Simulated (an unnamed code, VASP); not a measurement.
# AlN: VASP beside the unnamed code, part 2 of 2

One calculation is typed for both programs; each brings its own data sets. How far apart do they land? The cell is taken from a series of runs on this material, whose earlier steps may have relaxed, scaled, displaced or heated it; both programs get it as it stands.

VASP 6.6.1 and the unnamed code.

So far: Set-up; the unnamed code: relaxation of cell and atoms, PBEsol, pair 1; VASP: relaxation of cell and atoms, PBEsol, pair 1; Comparison.

### Step 5. The unnamed code: relaxation of cell and atoms, PBEsol, pair 2

Level of this step: the unnamed code beside VASP: Kohn-Sham DFT, plane waves, PBEsol (unnamed code).

The relaxed volume is the usual yardstick between codes: in a stiff, nearly cubic crystal its relative difference is about their pressure difference at one cell divided by the bulk modulus. This pair takes another cell of the material, with 8 atoms against 4 for the pair before.

The cell is taken from a series of runs on this material, whose earlier steps may have relaxed, scaled, displaced or heated it; both programs get it as it stands.

File input.yaml:

```yaml
crystal:
  lattice:
    - [3.11, 0.0, 0.0]
    - [-1.555, 2.69333901, 0.0]
    - [0.0, 0.0, 10.0]
  atoms:
    - { symbol: Al, position: [0.66666667, 0.33333333, 0.0] }
    - { symbol: Al, position: [0.0, 0.0, 0.25] }
    - { symbol: Al, position: [0.33333333, 0.66666667, 0.5] }
    - { symbol: Al, position: [0.0, 0.0, 0.75] }
    - { symbol: "N", position: [0.66666667, 0.33333333, 0.1875] }
    - { symbol: "N", position: [0.0, 0.0, 0.4375] }
    - { symbol: "N", position: [0.33333333, 0.66666667, 0.6875] }
    - { symbol: "N", position: [0.0, 0.0, 0.9375] }
kpoints:
  mp_grid: { grid: [11, 11, 3] }
scf:
  occupations: { method: fermi_dirac, width: 0.02 }
hamiltonian:
  xc: pbesol
  pseudopotentials: { kind: paw, paw: { folder: soft_1 }, xc_functional: pbe }
basis:
  ecutwfc: 600
output:
  forces: true
  stress: true
relax:
  f_tol: 0.005
  max_steps: 70
  cell: { stress_tol: 0.02, p_target: 0 }
```

Run with:

```console
$ dft run input.yaml --threads 4 --pin off --max-ram 10240MiB --backend cpu --events-out ev --progress --plain --runs-dir out
```

Numbers of over 12 decimals in the logs are rounded to 6 here.

The program printed:

```text
[...]
Crystal: 8 atoms, lattice volume = 83.763 Å³
Basis set: ecut = 600 eV, 2799 PW (Γ), exchange–correlation on 50×50×160 points (8 copies of the dense FFT grid, shifted against one another)
Bands: 24, of which v1, the nominal top of the filled ones, is band 16 counted from 1 (15 counted from 0)
Symmetry: 12 space group operations
[...]
k-points: 32 of 363 (time reversal used)
[...]
- { symbol: Al, position: [-2.307286548232029e-19, 0, 0.248707] }
    - { symbol: Al, position: [0.333333, 0.666667, 0.499797] }
    - { symbol: Al, position: [-2.307286548232007e-19, 0, 0.748707] }
    - { symbol: N, position: [0.666667, 0.333333, 0.188252] }
    - { symbol: N, position: [1.3275763292747816e-19, 0, 0.438244] }
    - { symbol: N, position: [0.333333, 0.666667, 0.688252] }
    - { symbol: N, position: [1.3275763292747905e-19, 0, 0.938244] }
[key lines of the parts left out:]
SCF converged after 8 iterations
Free energy (F): -3623.768806 eV
Fermi energy:    8.882241 eV
P = ⅓ Tr σ = 0.0117 GPa (0.117 kbar)
```

Together with a second run for the bands and any earlier pass of the relaxation (not shown), it took 12 s on 4 threads of AMD EPYC 7B13 (Zen 3), shared host.

### Step 6. VASP: relaxation of cell and atoms, PBEsol, pair 2

The same cell, functional, mesh and smearing now go to VASP, with its own data sets.

File INCAR:

```
SYSTEM = AlN
PREC = Accurate
ENCUT = 600
EDIFF = 1E-07
NELM = 120
ISMEAR = -1
SIGMA = 0.02
LREAL = .FALSE.
ALGO = Normal
GGA = PS
NBANDS = 24
LORBIT = 11
LWAVE = .FALSE.
LCHARG = .FALSE.
ISIF = 3
IBRION = 2
NSW = 80
EDIFFG = -0.005
LASPH = .TRUE.
GGA_COMPAT = .FALSE.
NELMIN = 4
EFERMI = MIDGAP
KPAR = 4
```

File POSCAR:

```
AlN
1.0
    3.1100000000      0.0000000000      0.0000000000
   -1.5550000000      2.6933390100      0.0000000000
    0.0000000000      0.0000000000     10.0000000000
Al N
4 4
Direct
    0.6666666567      0.3333333233      0.0000000000
    0.9999999900      0.9999999900      0.2500000000
    0.3333333233      0.6666666567      0.5000000000
    0.9999999900      0.9999999900      0.7500000000
    0.6666666567      0.3333333233      0.1875000000
    0.9999999900      0.9999999900      0.4375000000
    0.3333333233      0.6666666567      0.6875000000
    0.9999999900      0.9999999900      0.9375000000
```

File KPOINTS:

```
Automatic mesh
0
Gamma
11 11 3
0 0 0
```

Potentials, in the order of the species: Al and N (PBE family, release 64).

Run with:

```console
$ mpirun -np 4 vasp_std
```

The program printed:

```text
[banner, memory and clock lines left out]
running    4 mpi-ranks, on    1 nodes
[...]
[... a notice as in an earlier step ...]

 LDA part: xc-table for (Slater+PW92), standard interpolation
 POSCAR, INCAR and KPOINTS ok, starting setup
[...]
entering main loop
       N       E                     dE             d eps       ncg     rms          rms(c)
DAV:   1     0.114851407948E+03    0.11485E+03   -0.15723E+04  1536   0.133E+03
DAV:   2    -0.614269716009E+02   -0.17628E+03   -0.16488E+03  2088   0.257E+02
DAV:   3    -0.713214162054E+02   -0.98944E+01   -0.98336E+01  2048   0.637E+01
DAV:   4    -0.714197981972E+02   -0.98382E-01   -0.98339E-01  1896   0.720E+00
[...]
DAV:  13    -0.625206681529E+02    0.26420E-05   -0.69193E-06  1984   0.168E-02    0.676E-03
DAV:  14    -0.625206680210E+02    0.13192E-06   -0.99920E-07  1912   0.684E-03    0.180E-03
DAV:  15    -0.625206680665E+02   -0.45526E-07   -0.26726E-08  1216   0.107E-03
   1 F= -.62520668E+02 E0= -.62520668E+02  d E =-.625207E+02
[... from here on, the cycles between the ionic steps are left out ...]
   2 F= -.62520594E+02 E0= -.62520594E+02  d E =0.741408E-04
   3 F= -.62537376E+02 E0= -.62537376E+02  d E =-.167077E-01
   4 F= -.62537373E+02 E0= -.62537373E+02  d E =-.167049E-01
   5 F= -.62537517E+02 E0= -.62537517E+02  d E =-.144081E-03
   6 F= -.62537529E+02 E0= -.62537529E+02  d E =-.155901E-03
   7 F= -.62537543E+02 E0= -.62537543E+02  d E =-.141447E-04
 trial-energy change:   -0.000014  1 .order   -0.000014   -0.000028    0.000001
 step:   0.8298(harm=  0.8265)  dis= 0.00040  next Energy=   -62.537543 (dE=-0.142E-04)
 reached required accuracy - stopping structural energy minimisation
```

OUTCAR, selected parts (step 6):

```text
  Total        0.0094412      0.0094412     -0.0315840      0.0000000      0.0000000      0.0000000
  in kB        0.1806059      0.1806059     -0.6041887      0.0000000      0.0000000      0.0000000
  external PRESSURE =      -0.0809923 kB  Pullay stress =       0.0000000 kB

 POSITION                                       TOTAL-FORCE (eV/Angst)
 -----------------------------------------------------------------------------------
      1.55117      0.89557     10.04656         0.000000     -0.000000     -0.002043
      1.55117      2.68671      2.49903        -0.000000      0.000000      0.003037
     -0.00000      1.79114      5.02237        -0.000000     -0.000000     -0.002043
      1.55117      2.68671      7.52322         0.000000     -0.000000      0.003037
      1.55117      0.89557      1.89158         0.000000     -0.000000     -0.000887
      1.55117      2.68671      4.40352        -0.000000      0.000000     -0.000107
     -0.00000      1.79114      6.91577        -0.000000      0.000000     -0.000887
      1.55117      2.68671      9.42770         0.000000     -0.000000     -0.000107
 -----------------------------------------------------------------------------------
    total drift:                                0.000041      0.000070      0.001468

  FREE ENERGIE OF THE ION-ELECTRON SYSTEM (eV)
  ---------------------------------------------------
  free  energy   TOTEN  =       -62.5375429852 eV

  energy  without entropy=      -62.5375429852  energy(sigma->0) =      -62.53754299

[... 1 part as in an earlier step ...]

[... 3 further parts left out ...]
[key lines of the parts left out:]
E-fermi :   7.9132
```

### Step 7. Side by side

The two programs side by side:

```csv
quantity,unnamed code,VASP,difference
volume (Å³),83.79,83.75,+0.04 %
"edge a after relaxation, in the typed setting (Å)",3.103,3.102,+0.02 %
"edge c after relaxation, in the typed setting (Å)",10.048,10.048,+0.00 %
```

### Step 8. VASP: relaxation of cell and atoms, PBEsol, pair 3

The relaxed volume is the usual yardstick between codes: in a stiff, nearly cubic crystal its relative difference is about their pressure difference at one cell divided by the bulk modulus. This pair takes another cell of the material, with 12 atoms against 8 for the pair before.

INCAR, as its differences from that of step 6:

```diff
@@ -10,3 +10,3 @@
 GGA = PS
-NBANDS = 24
+NBANDS = 36
 LORBIT = 11
```

File POSCAR:

```
AlN
1.0
    3.1100000000      0.0000000000      0.0000000000
   -1.5550000000      2.6933390100      0.0000000000
    0.0000000000      0.0000000000     15.0000000000
Al N
6 6
Direct
    0.0000000000      0.0000000000      0.0000000000
    0.3333333333      0.6666666667      0.1666666700
    0.6666666667      0.3333333333      0.3333333300
    0.0000000000      0.0000000000      0.5000000000
    0.6666666667      0.3333333333      0.6666666700
    0.3333333333      0.6666666667      0.8333333300
    0.0000000000      0.0000000000      0.1250000000
    0.3333333333      0.6666666667      0.2916666700
    0.6666666667      0.3333333333      0.4583333300
    0.0000000000      0.0000000000      0.6250000000
    0.6666666667      0.3333333333      0.7916666700
    0.3333333333      0.6666666667      0.9583333300
```

File KPOINTS:

```
Automatic mesh
0
Gamma
11 11 2
0 0 0
```

Run with:

```console
$ mpirun -np 4 vasp_std
```

The program printed:

```text
[banner, memory and clock lines left out]
running    4 mpi-ranks, on    1 nodes
[...]
[... a notice as in an earlier step ...]

 LDA part: xc-table for (Slater+PW92), standard interpolation
 POSCAR, INCAR and KPOINTS ok, starting setup
[...]
entering main loop
       N       E                     dE             d eps       ncg     rms          rms(c)
DAV:   1     0.194082055559E+03    0.19408E+03   -0.23995E+04  2304   0.134E+03
DAV:   2    -0.891285081499E+02   -0.28321E+03   -0.26630E+03  3004   0.268E+02
DAV:   3    -0.106890357615E+03   -0.17762E+02   -0.17651E+02  3024   0.721E+01
DAV:   4    -0.107084344511E+03   -0.19399E+00   -0.19374E+00  2904   0.823E+00
[...]
DAV:  13    -0.937367965366E+02    0.15224E-05   -0.42004E-06  2992   0.118E-02    0.144E-02
DAV:  14    -0.937367960774E+02    0.45926E-06   -0.18011E-06  2636   0.756E-03    0.168E-03
DAV:  15    -0.937367960485E+02    0.28912E-07   -0.36847E-07  2672   0.363E-03
   1 F= -.93736796E+02 E0= -.93736796E+02  d E =-.937368E+02
[... from here on, the cycles between the ionic steps are left out ...]
   2 F= -.93736378E+02 E0= -.93736378E+02  d E =0.418358E-03
   3 F= -.93760854E+02 E0= -.93760854E+02  d E =-.240584E-01
   4 F= -.93760850E+02 E0= -.93760850E+02  d E =-.240539E-01
   5 F= -.93761668E+02 E0= -.93761668E+02  d E =-.817845E-03
   6 F= -.93761738E+02 E0= -.93761738E+02  d E =-.887974E-03
   7 F= -.93761745E+02 E0= -.93761745E+02  d E =-.688428E-05
   8 F= -.93761758E+02 E0= -.93761758E+02  d E =-.200023E-04
[...]
reached required accuracy - stopping structural energy minimisation
```

Hardware: 4 MPI ranks of Intel Xeon Platinum 8259CL at 2.50GHz (Skylake/Cascade Lake), shared host.

From OUTCAR (step 8):

```text
  Total        0.0015249      0.0015249      0.0034070      0.0000000      0.0000000      0.0000000
  in kB        0.0194409      0.0194409      0.0434354      0.0000000      0.0000000      0.0000000
  external PRESSURE =       0.0274391 kB  Pullay stress =       0.0000000 kB

 POSITION                                       TOTAL-FORCE (eV/Angst)
 -----------------------------------------------------------------------------------
      0.00000      0.00000      0.00194         0.000000      0.000000      0.000712
     -0.00000      1.78961      2.50524        -0.000000      0.000000      0.000339
      1.54985      0.89481      5.02989        -0.000000     -0.000000     -0.000214
     -0.00000      0.00000      7.55347        -0.000000      0.000000      0.000712
      1.54985      0.89481     10.05677        -0.000000      0.000000      0.000339
     -0.00000      1.78961     12.58142         0.000000      0.000000     -0.000214
      0.00000      0.00000      1.89258        -0.000000     -0.000000     -0.000308
     -0.00000      1.78961      4.40654         0.000000     -0.000000     -0.000703
      1.54985      0.89481      6.93054         0.000000     -0.000000      0.000175
     -0.00000      0.00000      9.44411         0.000000      0.000000     -0.000308
      1.54985      0.89481     11.95807        -0.000000      0.000000     -0.000703
     -0.00000      1.78961     14.48207        -0.000000      0.000000      0.000175
 -----------------------------------------------------------------------------------
    total drift:                                0.000000      0.000000      0.001450

  FREE ENERGIE OF THE ION-ELECTRON SYSTEM (eV)
  ---------------------------------------------------
  free  energy   TOTEN  =       -93.7617579500 eV

  energy  without entropy=      -93.7617579500  energy(sigma->0) =      -93.76175795

[... 1 part as in an earlier step ...]

[... 3 further parts left out ...]
[key lines of the parts left out:]
E-fermi :   7.7706
```

### Step 9. The unnamed code: relaxation of cell and atoms, PBEsol, pair 3

The same cell, functional, mesh and smearing now go to the unnamed code.

The cell is taken from a series of runs on this material, whose earlier steps may have relaxed, scaled, displaced or heated it; both programs get it as it stands.

input.yaml, the sections that differ from step 5:

```yaml
crystal:
  lattice:
    - [3.11, 0.0, 0.0]
    - [-1.555, 2.69333901, 0.0]
    - [0.0, 0.0, 15.0]
  atoms:
    - { symbol: Al, position: [0.0, 0.0, 0.0] }
    - { symbol: Al, position: [0.33333333, 0.66666667, 0.16666667] }
    - { symbol: Al, position: [0.66666667, 0.33333333, 0.33333333] }
    - { symbol: Al, position: [0.0, 0.0, 0.5] }
    - { symbol: Al, position: [0.66666667, 0.33333333, 0.66666667] }
    - { symbol: Al, position: [0.33333333, 0.66666667, 0.83333333] }
    - { symbol: "N", position: [0.0, 0.0, 0.125] }
    - { symbol: "N", position: [0.33333333, 0.66666667, 0.29166667] }
    - { symbol: "N", position: [0.66666667, 0.33333333, 0.45833333] }
    - { symbol: "N", position: [0.0, 0.0, 0.625] }
    - { symbol: "N", position: [0.66666667, 0.33333333, 0.79166667] }
    - { symbol: "N", position: [0.33333333, 0.66666667, 0.95833333] }
kpoints:
  mp_grid: { grid: [11, 11, 2] }
# scf, hamiltonian, basis, output, relax: as in step 5
```

Run with:

```console
$ dft run input.yaml --threads 4 --pin off --max-ram 10240MiB --backend cpu --events-out ev --progress --plain --runs-dir out
```

The program printed:

```text
[...]
Crystal: 12 atoms, lattice volume = 125.644 Å³
Basis set: ecut = 600 eV, 4223 PW (Γ), exchange–correlation on 50×50×240 points (8 copies of the dense FFT grid, shifted against one another)
Bands: 36, of which v1, the nominal top of the filled ones, is band 24 counted from 1 (23 counted from 0)
Symmetry: 12 space group operations
[...]
k-points: 32 of 242
[...]
- { symbol: Al, position: [0.666667, 0.333333, 0.665875] }
    - { symbol: Al, position: [0.333333, 0.666667, 0.833036] }
    - { symbol: N, position: [0, 0, 0.125309] }
    - { symbol: N, position: [0.333333, 0.666667, 0.291761] }
    - { symbol: N, position: [0.666667, 0.333333, 0.458886] }
    - { symbol: N, position: [0, 0, 0.625309] }
    - { symbol: N, position: [0.666667, 0.333333, 0.791761] }
    - { symbol: N, position: [0.333333, 0.666667, 0.958886] }
[key lines of the parts left out:]
SCF converged after 8 iterations
Free energy (F): -5435.608958 eV
Fermi energy:    8.740365 eV
P = ⅓ Tr σ = -0.0001 GPa (-0.001 kbar)
```

Together with a second run for the bands and any earlier pass of the relaxation (not shown), it took 22 s on 4 threads of Intel Xeon 6975P-C (Granite Rapids), shared host.

### Step 10. Differences

Both answers:

```csv
quantity,unnamed code,VASP,difference
volume (Å³),125.74,125.67,+0.05 %
"edge a after relaxation, in the typed setting (Å)",3.100,3.100,+0.02 %
"edge c after relaxation, in the typed setting (Å)",15.106,15.103,+0.02 %
```

### Step 11. Results

* difference in volume (relaxation of cell and atoms, PBEsol, pair 1): 0.056 %
* difference in volume (relaxation of cell and atoms, PBEsol, pair 2): 0.041 %
* difference in volume (relaxation of cell and atoms, PBEsol, pair 3): 0.051 %

In words: The difference in volume is 0.056 % (relaxation of cell and atoms, PBEsol, pair 1), within the 1.2 % picked in this series as the mark of a large difference, as far as the stopping tolerances let one tell. VASP runs on this material, other cells and data sets included, that failed, so that no pair exists: relaxation of cell and atoms, PBEsol (timeout). 3 further pairs of this series are not shown here. Such differences can come from data sets, numerical settings and the points named under the comparisons, not from the functional's error against experiment.

[Lines on the potential files, build, host, timing and source positions are cut from VASP's logs without a mark.]

[Logs are printed without paths, hosts, clocks, repeated set-up lines and the standing remarks that a program may print on its own settings, such as how far it seeks lower states.]

[Hosts, paths, dates, database ids (printed as entryN), source tags and the programs' standing remarks are cut or masked in the printed files.]

[VASP runs that did not converge can be left out without a line of their own.]
